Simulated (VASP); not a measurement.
### Question
What does VASP with PBE GGA, VASP's PBE PAW potentials (set 64) give for Ti4AlN3 (sg194)?

### Answer

| Item | Value |
|---|---|
| space group | P6_3/mmc (194) |
| cell | a = b = 2.995 Å, c = 23.484 Å, α = β = 90.00°, γ = 120.00° |
| volume per atom | 11.40 Å³/atom |
| density | 4.74 g/cm³ |

The compound is Ti4AlN3 in the sg194 structure. It was relaxed first. Symmetry was kept, so distortions that lower it aren't found.
